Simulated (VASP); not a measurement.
# Ti3Cd (Fm-3m) in VASP: relaxation of cell and atoms with PBEsol

Aim: the relaxation of cell and atoms of Ti3Cd with PBEsol.

Program: VASP 6.6.1. These are calculated values, not measurements. Logs are shortened: lines on timing, memory, paths and dates and some standing lists are left out, and cuts for length are marked.

### Step 1. The cell of the first run

Symmetry: Fm-3m, No. 225, cubic system. The conventional cell has a = 6.590 Å, b = 6.590 Å, c = 6.590 Å, α = 90.00°, β = 90.00°, γ = 90.00°. Within 3.8 Å of Cd (site symmetry m-3m) lie 14 Ti at 2.85 to 3.29 Å. Within 3.8 Å of Ti (site symmetry m-3m) lie 8 Ti at 2.85 Å and 6 Cd at 3.29 Å. Ti (site symmetry -43m) has 4 Cd at 2.85 Å and 10 Ti at 2.85 to 3.29 Å within 3.8 Å.

### Step 2. Relaxation of cell and atoms, PBEsol

Contents of INCAR:

```
SYSTEM = Ti3Cd
PREC = Accurate
ENCUT = 500
EDIFF = 1E-7
ISMEAR = -1
SIGMA = 0.05
LREAL = .FALSE.
LASPH = .TRUE.
NELM = 120
ALGO = Normal
ISIF = 3
LWAVE = .FALSE.
LCHARG = .FALSE.
GGA = PS
IBRION = 2
NSW = 80
EDIFFG = -0.03
GGA_COMPAT = .FALSE.
NELMIN = 4
```

Contents of KPOINTS:

```
regular mesh
0
G
  5 5 5
  0 0 0
```

Contents of POSCAR:

```
Ti3Cd
1.0
    0.0000000000      3.2950000000      3.2950000000
    3.2950000000      0.0000000000      3.2950000000
    3.2950000000      3.2950000000      0.0000000000
Cd Ti
1 3
Direct
    0.0000000000      0.0000000000      0.0000000000
    0.5000000000      0.5000000000      0.5000000000
    0.2500000000      0.2500000000      0.2500000000
    0.7500000000      0.7500000000      0.7500000000
```

Potentials or basis: VASP PAW PBE potentials, release 64 (Cd, Ti_sv).

On the command line:

```
cat potpaw_PBE.64/Cd/POTCAR potpaw_PBE.64/Ti_sv/POTCAR > POTCAR
mpirun -np 1 vasp_std > vasp.out
```

OUTCAR:

```text
SYSTEM = Ti3Cd
   PREC = Accurate
   ENCUT = 500
   EDIFF = 1E-7
   ISMEAR = -1
   LREAL = .FALSE.
   LASPH = .TRUE.
   NELM = 120
   ISIF = 3
   GGA = PS
   IBRION = 2
   NSW = 80
   EDIFFG = -0.03
   NELMIN = 4

 ion  position               nearest neighbor table
   1  0.000  0.000  0.000-   4 2.85   4 2.85   4 2.85   3 2.85   4 2.85   3 2.85   3 2.85   3 2.85
                             2 3.29   2 3.29   2 3.29   2 3.29   2 3.29   2 3.29
   2  0.500  0.500  0.500-   3 2.85   3 2.85   3 2.85   3 2.85   4 2.85   4 2.85   4 2.85   4 2.85
                             1 3.29   1 3.29   1 3.29   1 3.29   1 3.29   1 3.29
   3  0.250  0.250  0.250-   1 2.85   1 2.85   1 2.85   1 2.85   2 2.85   2 2.85   2 2.85   2 2.85

   4  0.750  0.750  0.750-   2 2.85   2 2.85   2 2.85   1 2.85   2 2.85   1 2.85   1 2.85   1 2.85

  LATTYP: Found a face centered cubic cell.
 ALAT       =     6.5900000000

  Lattice vectors:

 A1 = (   0.0000000000,   3.2950000000,   3.2950000000)
 A2 = (   3.2950000000,   0.0000000000,   3.2950000000)
 A3 = (   3.2950000000,   3.2950000000,   0.0000000000)

Analysis of symmetry for initial positions (statically):
=====================================================================
 Subroutine PRICEL returns:
 Original cell was already a primitive cell.

 Routine SETGRP: Setting up the symmetry group for a
 face centered cubic supercell.

 Subroutine GETGRP returns: Found 48 space group operations
 (whereof 48 operations were pure point group operations)
 out of a pool of 48 trial point group operations.

The static configuration has the point symmetry O_h .

Analysis of symmetry for dynamics (positions and initial velocities):
=====================================================================
 Subroutine PRICEL returns:
 Original cell was already a primitive cell.

 Routine SETGRP: Setting up the symmetry group for a
 face centered cubic supercell.

 Subroutine GETGRP returns: Found 48 space group operations
 (whereof 48 operations were pure point group operations)
 out of a pool of 48 trial point group operations.

The dynamic configuration has the point symmetry O_h .

 Subroutine INISYM returns: Found 48 space group operations
 (whereof 48 operations are pure point group operations),
 and found     1 'primitive' translations

----------------------------------------------------------------------------------------

                                     Primitive cell

  volume of cell :      71.5478

  direct lattice vectors                    reciprocal lattice vectors
     0.000000000  3.295000000  3.295000000    -0.151745068  0.151745068  0.151745068
     3.295000000  0.000000000  3.295000000     0.151745068 -0.151745068  0.151745068
     3.295000000  3.295000000  0.000000000     0.151745068  0.151745068 -0.151745068

  length of vectors
     4.659833688  4.659833688  4.659833688     0.262830168  0.262830168  0.262830168

  position of ions in fractional coordinates (direct lattice)
     0.000000000  0.000000000  0.000000000
     0.500000000  0.500000000  0.500000000
     0.250000000  0.250000000  0.250000000
     0.750000000  0.750000000  0.750000000

  ion indices of the primitive-cell ions
   primitive index   ion index
                 1           1
                 2           2
                 3           3
                 4           4

----------------------------------------------------------------------------------------

 KPOINTS: regular mesh

Automatic generation of k-mesh.
 Grid dimensions read from file:
 generate k-points for:    5    5    5

 Generating k-lattice:

  Cartesian coordinates                     Fractional coordinates (reciprocal lattice)
    -0.030349014  0.030349014  0.030349014     0.200000000  0.000000000  0.000000000
     0.030349014 -0.030349014  0.030349014     0.000000000  0.200000000  0.000000000
     0.030349014  0.030349014 -0.030349014     0.000000000  0.000000000  0.200000000

  Length of vectors
     0.052566034  0.052566034  0.052566034

  Shift w.r.t. Gamma in fractional coordinates (k-lattice)
     0.000000000  0.000000000  0.000000000

 Subroutine IBZKPT returns following result:
 ===========================================

 Found     10 irreducible k-points:

 Following reciprocal coordinates:
            Coordinates               Weight
  0.000000  0.000000  0.000000      1.000000
  0.200000  0.000000  0.000000      8.000000
  0.400000  0.000000  0.000000      8.000000
  0.200000  0.200000  0.000000      6.000000
  0.400000  0.200000  0.000000     24.000000
 -0.400000  0.200000  0.000000     24.000000
 -0.200000  0.200000  0.000000     12.000000
  0.400000  0.400000  0.000000      6.000000
 -0.400000  0.400000  0.000000     12.000000
 -0.400000  0.400000  0.200000     24.000000
   k-points           NKPTS =     10   k-points in BZ     NKDIM =     10   number of bands    NBANDS=     28
   number of dos      NEDOS =    301   number of ions     NIONS =      4
   total plane-waves  NPLWV =  46656
   dimension x,y,z NGX =    36 NGY =   36 NGZ =   36
   dimension x,y,z NGXF=    72 NGYF=   72 NGZF=   72
   ions per type =               1   3
   NGX,Y,Z   is equivalent  to a cutoff of  12.84, 12.84, 12.84 a.u.
   NGXF,Y,Z  is equivalent  to a cutoff of  25.69, 25.69, 25.69 a.u.
 SYSTEM =  Ti3Cd
   PREC   = accura    normal or accurate (medium, high low for compatibility)
   ISTART =      0    job   : 0-new  1-cont  2-samecut
   ICHARG =      2    charge: 1-file 2-atom 10-const
   ISPIN  =      1    spin polarized calculation?
   LNONCOLLINEAR =      F non collinear calculations
   LSORBIT =      F    spin-orbit coupling
   LASPH  =      T    aspherical Exc in radial PAW
   ENCUT  =  500.0 eV  36.75 Ry    6.06 a.u.   8.50  8.50  8.50*2*pi/ulx,y,z
   NELM   =    120;   NELMIN=  4; NELMDL= -5     # of ELM steps
   EDIFF  = 0.1E-06   stopping-criterion for ELM
   LREAL  =      F    real-space projection
   EDIFFG = -.3E-01   stopping-criterion for IOM
   NSW    =     80    number of steps for IOM
   IBRION =      2    ionic relax: 0-MD 1-quasi-New 2-CG
   NFREE  =      1    steps in history (QN), initial steepest desc. (CG)
   ISIF   =      3    stress and relaxation
   ISYM   =      2    0-nonsym 1-usesym 2-fastsym
   POTIM  = 0.5000    time-step for ionic-motion
   TEBEG  =    0.0;   TEEND  =   0.0 temperature during run
   PSTRESS=    0.0 pullay stress
   NELECT =      48.0000    total number of electrons
   NUPDOWN=      -1.0000    fix difference up-down
   EMIN   =  10.00;   EMAX   =-10.00  energy-range for DOS
   EFERMI =   0.00;   METHOD = LEGACY
   ISMEAR =    -1;   SIGMA  =   0.05  broadening in eV -4-tet -1-fermi 0-gaus
   EFERMI_NEDOS =   21; number of points for ismear=-14 and -15
   IALGO  =     38    algorithm
   IMIX   =      4    mixing-type and parameters
     AMIX     =   0.40;   BMIX     =  1.00
     AMIX_MAG =   1.60;   BMIX_MAG =  1.00
  volume/ion in A,a.u.               =      17.89       120.71
  Fermi-wavevector in a.u.,A,eV,Ry     =   1.433144  2.708249 27.945029  2.053902
  Thomas-Fermi vector in A             =   2.552694
   LORBIT       =      0    0 simple, 1 ext, 2 COOP (PROOUT), +10 PAW based schemes
   GGA     = PS    functional components
   LHFCALC =     F    Hartree Fock is set to
   AEXX    =    0.0000 exact exchange contribution
   IVDW    =     0    specifies the selected vdW correction
   LEPSILON=     F    determine dielectric tensor
   LRPA    =     F    only Hartree local field effects (RPA)
 conjugate gradient relaxation of ions
 non-spin polarized calculation
  energy-cutoff  :      500.00
  volume of cell :       71.55
 maximum number of plane-waves:      1849
 NGX is ok and might be reduce to    36
   NGX = 17   NGY = 17   NGZ = 17

--------------------------------------- Ionic step        1  -------------------------------------------

 number of electron      47.9999993 magnetization

 Free energy of the ion-electron system (eV)
  ---------------------------------------------------
  ext. energy  EPLUGINS =         0.00000000
  ---------------------------------------------------
  free energy    TOTEN  =       -25.68761911 eV

  energy without entropy =      -25.61991815  energy(sigma->0) =      -25.65376863

------------------------ aborting loop because EDIFF is reached ----------------------------------------

  FORCE on cell =-STRESS in cart. coord.  units (eV):
  Direction    XX          YY          ZZ          XY          YZ          ZX
  --------------------------------------------------------------------------------------
  -------------------------------------------------------------------------------------
  Total       -1.9532261     -1.9532261     -1.9532261     -0.0000000     -0.0000000     -0.0000000
  in kB      -43.7387984    -43.7387984    -43.7387984     -0.0000000     -0.0000000     -0.0000000
  external PRESSURE =     -43.7387984 kB  Pullay stress =       0.0000000 kB

 VOLUME and BASIS-vectors are now :
 -----------------------------------------------------------------------------
  energy-cutoff  :      500.00
  volume of cell :       71.55
      direct lattice vectors                 reciprocal lattice vectors
     0.000000000  3.295000000  3.295000000    -0.151745068  0.151745068  0.151745068
     3.295000000  0.000000000  3.295000000     0.151745068 -0.151745068  0.151745068
     3.295000000  3.295000000  0.000000000     0.151745068  0.151745068 -0.151745068
[... 39 lines left out ...]
 POSITION                                       TOTAL-FORCE (eV/Angst)
 -----------------------------------------------------------------------------------
      0.00000      3.21738      3.21738        -0.000000     -0.000000      0.000000
      3.21738      3.21738      3.21738        -0.000000     -0.000000     -0.000000
      1.60869      1.60869      1.60869         0.000000      0.000000     -0.000000
      4.82607      4.82607      4.82607         0.000000      0.000000      0.000000
 -----------------------------------------------------------------------------------
    total drift:                               -0.000000      0.000000      0.000000

  FREE ENERGIE OF THE ION-ELECTRON SYSTEM (eV)
  ---------------------------------------------------
  free  energy   TOTEN  =       -25.7096389948 eV

  energy  without entropy=      -25.6481668648  energy(sigma->0) =      -25.67890293

--------------------------------------- Ionic step        3  -------------------------------------------

 number of electron      47.9999997 magnetization

 Free energy of the ion-electron system (eV)
  ---------------------------------------------------
  ext. energy  EPLUGINS =         0.00000000
  ---------------------------------------------------
  free energy    TOTEN  =       -25.72993259 eV

  energy without entropy =      -25.66607997  energy(sigma->0) =      -25.69800628

 E-fermi :   7.0924     XC(G=0): -11.8965

 val. band max:        7.0765467145   @ k =  -0.2000   0.2000   0.0000
 cond. band min:       7.1354128131   @ k =   0.2000   0.0000   0.0000
 fundamental gap:      0.0588660986
 Fermi energy:         7.0923708699

 k-point     1 :       0.0000    0.0000    0.0000
  band No.  band energies     occupation
      1     -49.3390      2.00000
      2     -49.2834      2.00000
      3     -48.9982      2.00000
      4     -25.7263      2.00000
      5     -25.7263      2.00000
      6     -25.7263      2.00000
[... 20 lines left out ...]
     27       9.7647      0.00000
[... 300 lines left out ...]
 POSITION                                       TOTAL-FORCE (eV/Angst)
 -----------------------------------------------------------------------------------
      0.00000      0.00000      0.00000        -0.000000      0.000000      0.000000
      3.24856      3.24856      3.24856        -0.000000      0.000000      0.000000
      1.62428      1.62428      1.62428         0.000000     -0.000000      0.000000
      4.87284      4.87284      4.87284        -0.000000      0.000000     -0.000000
 -----------------------------------------------------------------------------------
    total drift:                                0.000000      0.000000      0.000000

  FREE ENERGIE OF THE ION-ELECTRON SYSTEM (eV)
  ---------------------------------------------------
  free  energy   TOTEN  =       -25.7299325925 eV

  energy  without entropy=      -25.6660799667  energy(sigma->0) =      -25.69800628

 reached required accuracy - stopping structural energy minimisation
```

Wall time 61 s (1 thread of Intel Xeon Platinum 8375C at 2.90GHz (Ice Lake), shared host); peak memory 0.22 GiB.

What came out:

| Item | Value |
| --- | --- |
| Free energy | -25.7299 eV |
| Relaxed volume | 17.14 Å³/atom |
| Relaxed cell | a = 4.594 Å, b = 4.594 Å, c = 4.594 Å, α = 60.00°, β = 60.00°, γ = 60.00° |
| Space group after relaxing (to 0.1 Å) | Fm-3m (No. 225) |
| Energy gained by relaxing | 10.6 meV/atom |
| Ionic steps | 3 |
| Pressure after relaxing | 0.0 GPa |
| Band gap on the k mesh | zero (bands 24 and 25 overlap by 0.14 eV) |

Step by step:
```csv
step,energy change (eV),largest force (eV/Å),pressure (GPa),volume (Å³)
1,0.0000,0.0000,-4.37,71.55
2,-0.0220,0.0000,3.42,66.61
3,-0.0423,0.0000,-0.02,68.57
```

Final structure:
```
CELL_PARAMETERS angstrom
0.00000 3.24856 3.24856
3.24856 0.00000 3.24856
3.24856 3.24856 0.00000
ATOMIC_POSITIONS crystal
Cd 0.00000 0.00000 0.00000
Ti 0.50000 0.50000 0.50000
Ti 0.25000 0.25000 0.25000
Ti 0.75000 0.75000 0.75000
```

Levels at points of the mesh, in eV from the Fermi level:
| k point | band 20 | band 21 | band 22 | band 23 | band 24 | band 25 | band 26 | band 27 | band 28 |
| --- | --- | --- | --- | --- | --- | --- | --- | --- | --- |
| (0.00, 0.00, 0.00) | -1.34 | -1.34 | -1.04 | -1.04 | 0.13 | 0.13 | 0.13 | 2.67 | 2.67 |

Caveat: the PAW data sets were made with another functional, which shifts forces and pressure a little.

The gap in the log of VASP goes by the Fermi energy; the results here count the filled bands.